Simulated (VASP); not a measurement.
Calculation: PBE GGA, VASP's PBE PAW potentials (set 64) (plane waves; VASP).

The input files of a VASP run:

### INCAR
```
! general
SYSTEM  = HgS
PREC    = Accurate
ENCUT   = 400
LREAL   = .FALSE.
LASPH   = .TRUE.

! electronic loop
EDIFF   = 1E-6
NELM    = 100
ALGO    = Fast
LMAXMIX = 6

! smearing
ISMEAR  = 0
SIGMA   = 0.05

! functional
GGA     = PE

! ions
ISIF    = 2

! output
LWAVE   = .FALSE.
LCHARG  = .FALSE.
```

### KPOINTS
```
Regular mesh
0
Gamma
7 7 7
0 0 0
```

### POSCAR
```
HgS
1.0
  0.0000000000   2.9250000000   2.9250000000
  2.9250000000   0.0000000000   2.9250000000
  2.9250000000   2.9250000000   0.0000000000
Hg S
1 1
Cartesian
  0.0000000000   0.0000000000   0.0000000000
  1.4625000000   1.4625000000   1.4625000000
```

POTCAR, in this order: Hg S (PBE.64 set). Program: vasp_std.

Output

**OSZICAR**
```
       N       E                     dE             d eps       ncg     rms          rms(c)
DAV:   1     0.993638329163E+02    0.99364E+02   -0.77982E+03   536   0.101E+03
DAV:   2    -0.100826780934E+01   -0.10037E+03   -0.95077E+02   610   0.264E+02
DAV:   3    -0.491992343399E+01   -0.39117E+01   -0.38980E+01   615   0.544E+01
DAV:   4    -0.494974461718E+01   -0.29821E-01   -0.29814E-01   590   0.488E+00
DAV:   5    -0.495018039207E+01   -0.43577E-03   -0.43577E-03   620   0.579E-01    0.111E+01
RMM:   6    -0.451125405380E+01    0.43893E+00   -0.88439E-01   520   0.686E+00    0.877E+00
RMM:   7    -0.450156503220E+01    0.96890E-02   -0.20328E-01   530   0.284E+00    0.305E+00
RMM:   8    -0.449836052837E+01    0.32045E-02   -0.13391E-02   550   0.103E+00    0.108E+00
RMM:   9    -0.449850418937E+01   -0.14366E-03   -0.29563E-03   579   0.526E-01    0.189E-01
RMM:  10    -0.449853960715E+01   -0.35418E-04   -0.98095E-04   574   0.294E-01    0.155E-01
RMM:  11    -0.449854682336E+01   -0.72162E-05   -0.25088E-04   552   0.179E-01    0.369E-02
RMM:  12    -0.449855087376E+01   -0.40504E-05   -0.55614E-05   588   0.685E-02    0.131E-02
RMM:  13    -0.449855139848E+01   -0.52472E-06   -0.79893E-06   573   0.291E-02
   1 F= -.44985514E+01 E0= -.44984390E+01  d E =-.224872E-03
```

### OUTCAR
```
------------------------ aborting loop because EDIFF is reached ----------------------------------------
  FORCE on cell =-STRESS in cart. coord.  units (eV):
  Direction    XX          YY          ZZ          XY          YZ          ZX
  --------------------------------------------------------------------------------------
  Total        1.4553905      1.4553905      1.4553905      0.0000000     -0.0000000     -0.0000000
  in kB       46.5889052     46.5889052     46.5889052      0.0000000     -0.0000000     -0.0000000
  external PRESSURE =      46.5889052 kB  Pullay stress =       0.0000000 kB
  volume of cell :       50.05
      direct lattice vectors                 reciprocal lattice vectors
     0.000000000  2.925000000  2.925000000    -0.170940171  0.170940171  0.170940171
     2.925000000  0.000000000  2.925000000     0.170940171 -0.170940171  0.170940171
     2.925000000  2.925000000  0.000000000     0.170940171  0.170940171 -0.170940171
  FREE ENERGIE OF THE ION-ELECTRON SYSTEM (eV)
  ---------------------------------------------------
  free  energy   TOTEN  =        -4.4985513985 eV

  energy  without entropy=       -4.4983265263  energy(sigma->0) =       -4.49843896
```
(Selected blocks of OUTCAR.)

The compound is HgS in the zinc blende structure, metacinnabar; cinnabar is the stable form. The cell was not relaxed at this level. The run is one of a series of settings (ALGO = Fast against the base run), some of them coarse on purpose.
